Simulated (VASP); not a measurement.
# CdCO3 (Pm-3m) in VASP: single point with PBEsol

Aim: the single point of CdCO3 with PBEsol.

Program: VASP 6.6.1. These are calculated values, not measurements. Logs are shortened: lines on timing, memory, paths and dates and some standing lists are left out, and cuts for length are marked.

## Step 1: The structure

Symmetry: Pm-3m, No. 221, cubic system. Conventional cell: a = 3.400 Å, b = 3.400 Å, c = 3.400 Å, α = 90.00°, β = 90.00°, γ = 90.00°. Cd (site symmetry m-3m) has 12 O at 2.40 Å as nearest neighbours. C (site symmetry m-3m) is surrounded by 6 O at 1.70 Å. O (site symmetry 4/mmm) has 2 C at 1.70 Å as nearest neighbours.

The cell comes from a database or a generator and needn't be the stable form of this composition.

## Step 2: Single point, PBEsol

File INCAR:

```
ALGO     = Normal         # electronic algorithm
EDIFF    = 1E-6           # SCF threshold, eV
ENCUT    = 520            # plane-wave cutoff, eV
GGA      = PS             # functional
ISIF     = 2              # what is computed and relaxed
ISMEAR   = 0              # smearing method
LASPH    = T              # aspherical terms in the spheres
LCHARG   = F              # write CHGCAR
LREAL    = F              # projectors in reciprocal space
LWAVE    = F              # write WAVECAR
NBANDS   = 25             # bands
NELM     = 60             # most SCF steps
PREC     = Accurate       # precision mode
SIGMA    = 0.05           # smearing width, eV
```

File KPOINTS:

```
k-points
0
Gamma
  6 6 6
```

File POSCAR:

```
CdCO3
1.0
    3.4000000000      0.0000000000      0.0000000000
    0.0000000000      3.4000000000      0.0000000000
    0.0000000000      0.0000000000      3.4000000000
Cd C O
1 1 3
Direct
    0.0000000000      0.0000000000      0.0000000000
    0.5000000000      0.5000000000      0.5000000000
    0.5000000000      0.5000000000      0.0000000000
    0.5000000000      0.0000000000      0.5000000000
    0.0000000000      0.5000000000      0.5000000000
```

Potentials or basis: VASP PAW PBE potentials, release 64 (Cd, C, O).

Run with:

```sh
> cat potpaw_PBE.64/Cd/POTCAR potpaw_PBE.64/C/POTCAR potpaw_PBE.64/O/POTCAR > POTCAR
> mpirun -np 1 vasp_std > vasp.out
```

OUTCAR:

```text
EDIFF = 1E-6
   ENCUT = 520
   GGA = PS
   ISIF = 2
   ISMEAR = 0
   LASPH = T
   LREAL = F
   NELM = 60
   PREC = Accurate

 ion  position               nearest neighbor table
   1  0.000  0.000  0.000-   3 2.40   4 2.40   5 2.40   4 2.40   5 2.40   3 2.40   5 2.40   5 2.40
                             3 2.40   4 2.40   4 2.40   3 2.40
   2  0.500  0.500  0.500-   3 1.70   4 1.70   5 1.70   3 1.70   4 1.70   5 1.70
   3  0.500  0.500  0.000-   2 1.70   2 1.70   1 2.40   1 2.40   1 2.40   1 2.40
   4  0.500  0.000  0.500-   2 1.70   2 1.70   1 2.40   1 2.40   1 2.40   1 2.40
   5  0.000  0.500  0.500-   2 1.70   2 1.70   1 2.40   1 2.40   1 2.40   1 2.40

  LATTYP: Found a simple cubic cell.
 ALAT       =     3.4000000000

  Lattice vectors:

 A1 = (   3.4000000000,   0.0000000000,   0.0000000000)
 A2 = (   0.0000000000,   3.4000000000,   0.0000000000)
 A3 = (   0.0000000000,   0.0000000000,   3.4000000000)

Analysis of symmetry for initial positions (statically):
=====================================================================
 Subroutine PRICEL returns:
 Original cell was already a primitive cell.

 Routine SETGRP: Setting up the symmetry group for a
 simple cubic supercell.

 Subroutine GETGRP returns: Found 48 space group operations
 (whereof 48 operations were pure point group operations)
 out of a pool of 48 trial point group operations.

The static configuration has the point symmetry O_h .

Analysis of symmetry for dynamics (positions and initial velocities):
=====================================================================
 Subroutine PRICEL returns:
 Original cell was already a primitive cell.

 Routine SETGRP: Setting up the symmetry group for a
 simple cubic supercell.

 Subroutine GETGRP returns: Found 48 space group operations
 (whereof 48 operations were pure point group operations)
 out of a pool of 48 trial point group operations.

The dynamic configuration has the point symmetry O_h .

 Subroutine INISYM returns: Found 48 space group operations
 (whereof 48 operations are pure point group operations),
 and found     1 'primitive' translations

----------------------------------------------------------------------------------------

                                     Primitive cell

  volume of cell :      39.3040

  direct lattice vectors                    reciprocal lattice vectors
[... 90 lines left out ...]
   EDIFFG = 0.1E-04   stopping-criterion for IOM
   NSW    =      0    number of steps for IOM
   IBRION =     -1    ionic relax: 0-MD 1-quasi-New 2-CG
   NFREE  =      0    steps in history (QN), initial steepest desc. (CG)
   ISIF   =      2    stress and relaxation
   ISYM   =      2    0-nonsym 1-usesym 2-fastsym
   POTIM  = 0.5000    time-step for ionic-motion
   TEBEG  =    0.0;   TEEND  =   0.0 temperature during run
   PSTRESS=    0.0 pullay stress
   NELECT =      34.0000    total number of electrons
   NUPDOWN=      -1.0000    fix difference up-down
   EMIN   =  10.00;   EMAX   =-10.00  energy-range for DOS
   EFERMI =   0.00;   METHOD = LEGACY
   ISMEAR =     0;   SIGMA  =   0.05  broadening in eV -4-tet -1-fermi 0-gaus
   EFERMI_NEDOS =   21; number of points for ismear=-14 and -15
   IALGO  =     38    algorithm
   IMIX   =      4    mixing-type and parameters
     AMIX     =   0.40;   BMIX     =  1.00
     AMIX_MAG =   1.60;   BMIX_MAG =  1.00
  volume/ion in A,a.u.               =       7.86        53.05
  Fermi-wavevector in a.u.,A,eV,Ry     =   1.559872  2.947730 33.105693  2.433200
  Thomas-Fermi vector in A             =   2.663167
   LORBIT       =      0    0 simple, 1 ext, 2 COOP (PROOUT), +10 PAW based schemes
   GGA     = PS    functional components
   LHFCALC =     F    Hartree Fock is set to
   AEXX    =    0.0000 exact exchange contribution
   IVDW    =     0    specifies the selected vdW correction
   LEPSILON=     F    determine dielectric tensor
   LRPA    =     F    only Hartree local field effects (RPA)
 non-spin polarized calculation
 Gauss-broadening in eV      SIGMA  =   0.05
  energy-cutoff  :      520.00
  volume of cell :       39.30
 maximum number of plane-waves:      1080
 NGX is ok and might be reduce to    28
   NGX = 13   NGY = 13   NGZ = 13

 number of electron      33.9999974 magnetization

 Free energy of the ion-electron system (eV)
  ---------------------------------------------------
  ext. energy  EPLUGINS =         0.00000000
  ---------------------------------------------------
  free energy    TOTEN  =       -24.24524882 eV

  energy without entropy =      -24.23640757  energy(sigma->0) =      -24.24082820

 E-fermi :   5.1036     XC(G=0): -13.4117

 val. band max:        5.0968400912   @ k =   0.5000   0.3333   0.1667
 cond. band min:       5.1120906650   @ k =   0.3333   0.1667   0.0000
 fundamental gap:      0.0152505738
 Fermi energy:         5.1036383615

 k-point     1 :       0.0000    0.0000    0.0000
  band No.  band energies     occupation
      1     -17.1249      2.00000
      2     -11.6018      2.00000
      3     -11.6018      2.00000
      4      -4.1273      2.00000
      5      -4.1273      2.00000
      6      -4.1273      2.00000
[... 549 lines left out ...]
     24      18.6413      0.00000
     25      18.6413      0.00000

------------------------ aborting loop because EDIFF is reached ----------------------------------------

  FORCE on cell =-STRESS in cart. coord.  units (eV):
  Direction    XX          YY          ZZ          XY          YZ          ZX
  --------------------------------------------------------------------------------------
  -------------------------------------------------------------------------------------
  Total        4.1122760      4.1122760      4.1122760      0.0000000     -0.0000000      0.0000000
  in kB      167.6316745    167.6316745    167.6316745      0.0000000     -0.0000000      0.0000000
  external PRESSURE =     167.6316745 kB  Pullay stress =       0.0000000 kB

 VOLUME and BASIS-vectors are now :
 -----------------------------------------------------------------------------
  energy-cutoff  :      520.00
  volume of cell :       39.30
      direct lattice vectors                 reciprocal lattice vectors
     3.400000000  0.000000000  0.000000000     0.294117647  0.000000000  0.000000000
     0.000000000  3.400000000  0.000000000     0.000000000  0.294117647  0.000000000
     0.000000000  0.000000000  3.400000000     0.000000000  0.000000000  0.294117647

 POSITION                                       TOTAL-FORCE (eV/Angst)
 -----------------------------------------------------------------------------------
      0.00000      0.00000      0.00000         0.000000      0.000000      0.000000
      1.70000      1.70000      1.70000         0.000000      0.000000      0.000000
      1.70000      1.70000      0.00000         0.000000      0.000000      0.000000
      1.70000      0.00000      1.70000         0.000000      0.000000      0.000000
      0.00000      1.70000      1.70000         0.000000      0.000000      0.000000
 -----------------------------------------------------------------------------------
    total drift:                                0.000000      0.000000      0.000000

  FREE ENERGIE OF THE ION-ELECTRON SYSTEM (eV)
  ---------------------------------------------------
  free  energy   TOTEN  =       -24.2452488228 eV

  energy  without entropy=      -24.2364075746  energy(sigma->0) =      -24.24082820
```

OSZICAR:

```text
N       E                     dE             d eps       ncg     rms          rms(c)
DAV:   1     0.240730436448E+03    0.24073E+03   -0.19668E+04  1040   0.142E+03
DAV:   2    -0.154199304184E+02   -0.25615E+03   -0.23959E+03  1188   0.355E+02
DAV:   3    -0.274293572615E+02   -0.12009E+02   -0.11822E+02  1139   0.822E+01
DAV:   4    -0.275052414688E+02   -0.75884E-01   -0.75680E-01  1081   0.684E+00
DAV:   5    -0.275054930318E+02   -0.25156E-03   -0.25153E-03  1105   0.395E-01    0.156E+01
DAV:   6    -0.245580976471E+02    0.29474E+01   -0.82205E+00  1111   0.350E+01    0.106E+01
DAV:   7    -0.243221823915E+02    0.23592E+00   -0.10296E+00  1002   0.922E+00    0.674E+00
DAV:   8    -0.242727860457E+02    0.49396E-01   -0.89021E-02  1061   0.373E+00    0.217E+00
DAV:   9    -0.242488422886E+02    0.23944E-01   -0.36344E-02  1015   0.212E+00    0.584E-01
DAV:  10    -0.242463727985E+02    0.24695E-02   -0.50473E-03  1008   0.740E-01    0.358E-01
DAV:  11    -0.242452648252E+02    0.11080E-02   -0.63626E-04  1009   0.249E-01    0.584E-02
DAV:  12    -0.242452857345E+02   -0.20909E-04   -0.90562E-05  1061   0.968E-02    0.612E-02
DAV:  13    -0.242452649564E+02    0.20778E-04   -0.33265E-06  1015   0.169E-02    0.414E-02
DAV:  14    -0.242452487134E+02    0.16243E-04   -0.59731E-06   998   0.221E-02    0.352E-03
DAV:  15    -0.242452488228E+02   -0.10939E-06   -0.12219E-06   586   0.745E-03
   1 F= -.24245249E+02 E0= -.24240828E+02  d E =-.884125E-02
```

stdout:

```text
POSCAR found type information on POSCAR CdC O
 POSCAR found :  3 types and       5 ions
 scaLAPACK will be used
 -----------------------------------------------------------------------------
|                                                                             |
|                                                                             |
|     You enforced a specific xc type in the INCAR file but a different       |
|     I HOPE YOU KNOW WHAT YOU ARE DOING!                                     |
|                                                                             |
 -----------------------------------------------------------------------------

 LDA part: xc-table for (Slater+PW92), standard interpolation
 POSCAR, INCAR and KPOINTS ok, starting setup
 FFT: planning ... GRIDC
 FFT: planning ... GRID_SOFT
 FFT: planning ... GRID
 WAVECAR not read
 entering main loop
```

It took 15 s on 1 thread of Intel Xeon Platinum 8488C (Sapphire Rapids), shared host; peak memory 0.16 GiB.

What came out:

* Free energy: -24.2452 eV
* Pressure: 16.8 GPa
* Band gap on the k mesh: none (metal or under the smearing width)

Levels at points of the mesh, in eV from the Fermi level:
| k point | band 13 | band 14 | band 15 | band 16 | band 17 | band 18 | band 19 | band 20 | band 21 | band 22 |
| --- | --- | --- | --- | --- | --- | --- | --- | --- | --- | --- |
| (0.00, 0.00, 0.00) | -1.60 | -1.60 | -1.60 | -1.55 | -1.55 | -1.55 | 2.84 | 10.13 | 10.13 | 10.13 |
| (0.50, 0.00, 0.00) | -2.97 | -2.97 | -0.94 | -0.55 | -0.55 | 2.69 | 3.06 | 7.70 | 8.33 | 9.91 |
| (0.50, 0.50, 0.00) | -3.40 | -1.68 | -1.25 | -1.25 | 0.44 | 3.26 | 3.26 | 5.52 | 7.26 | 9.63 |
| (0.50, 0.50, 0.50) | -1.64 | -1.64 | 0.19 | 0.19 | 0.19 | 2.69 | 2.69 | 2.69 | 3.18 | 7.67 |

Caveat: so large a pressure means that the cell lies far from this level's equilibrium, or that cutoff or potentials fall short; the potentials were made for another functional, which shifts forces and pressure.
